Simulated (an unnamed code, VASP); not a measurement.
# CuPt6: VASP beside the unnamed code

File INCAR:

```
SYSTEM = CuPt6
ALGO = Normal
EDIFF = 1E-6
EDIFFG = -0.01
ENCUT = 600
GGA = PE
IBRION = 2
ISIF = 3
ISMEAR = 0
LASPH = .TRUE.
LCHARG = .FALSE.
LREAL = .FALSE.
LWAVE = .FALSE.
NELM = 100
NSW = 100
PREC = Accurate
SIGMA = 0.1
```

The input KPOINTS:

```
k-points
0
G
  6 6 6
  0 0 0
```

File POSCAR:

```
CuPt6
1.0
    6.9866158697      0.0000000000      0.0000000000
    0.0000000000      6.9866158697      0.0000000000
    0.0000000000      0.0000000000      6.9866158697
Cu Pt
1 6
Direct
    0.5000000000      0.5000000000      0.5000000000
    0.1733733942      0.5000000000      0.5000000000
    0.8266266058      0.5000000000      0.5000000000
    0.5000000000      0.1733733942      0.5000000000
    0.5000000000      0.8266266058      0.5000000000
    0.5000000000      0.5000000000      0.1733733942
    0.5000000000      0.5000000000      0.8266266058
```

Input for the unnamed code:

```yaml
crystal:
  lattice:
    - [6.9866158697, 0.0, 0.0]
    - [0.0, 6.9866158697, 0.0]
    - [0.0, 0.0, 6.9866158697]
  atoms:
    - { symbol: Cu, position: [0.5, 0.5, 0.5] }
    - { symbol: Pt, position: [0.1733733942, 0.5, 0.5] }
    - { symbol: Pt, position: [0.8266266058, 0.5, 0.5] }
    - { symbol: Pt, position: [0.5, 0.1733733942, 0.5] }
    - { symbol: Pt, position: [0.5, 0.8266266058, 0.5] }
    - { symbol: Pt, position: [0.5, 0.5, 0.1733733942] }
    - { symbol: Pt, position: [0.5, 0.5, 0.8266266058] }
basis:
  ecutwfc: 420
kpoints:
  mp_grid: { grid: [6, 6, 6] }
hamiltonian:
  xc: pbe
scf:
  occupations: { method: gaussian, width: 0.1 }
output:
  forces: true
  stress: true
  eigenvalues: true
relax:
  adjacent_minimum: "off"
  f_tol: 0.01
  max_steps: 80
  cell: { stress_tol: 0.05 }
```

Alike in both runs: task relaxation of cell and atoms; functional PBE; k mesh 6 × 6 × 6; occupations gaussian, width 0.1 eV; no spin polarisation.

|  | VASP | unnamed code |
| --- | --- | --- |
| version | VASP 6.6.1 | unnamed code |
| potentials or method | VASP PAW PBE potentials, release 64 (Cu, Pt) | scalar-relativistic, plane waves, PAW |
| plane-wave cutoff (eV) | 600 | 420 |
| valence electrons in the cell | 71 | 127 |

```tsv
	VASP	unnamed code	unnamed code less VASP
gap on the k mesh at the Fermi level, each at its own relaxed structure (eV)	none	none	-
relaxed volume (Å³/atom)	48.77	48.80	+0.035
relaxed cell length with the largest relative difference (Å)	6.989	6.991	+0.0017
```

A gap of «none» marks a metal or a gap that the smearing closes. The two sets of potentials don't hold the same shells in valence.

Spin-orbit coupling is left out, which matters for the levels of Pt.

How long it took:

|  | VASP | unnamed code |
| --- | --- | --- |
| wall time | not given | 65 s |
| run on | 1 core | 1 thread |
| processor | Intel Xeon Platinum 8259CL (Skylake/Cascade Lake) | Intel Xeon 6975P-C (Granite Rapids) |
| launch command | `mpirun -np 1 vasp_std > vasp.out` | `dft run input.yaml --threads 1 --pin off --max-ram 2560MiB --backend cpu --events-out ev --progress --plain --runs-dir out` |

Each run was timed once on a host shared with other jobs, which can slow it. The unnamed code's time covers its whole relaxation, of 3 steps. The unnamed code was a development build.
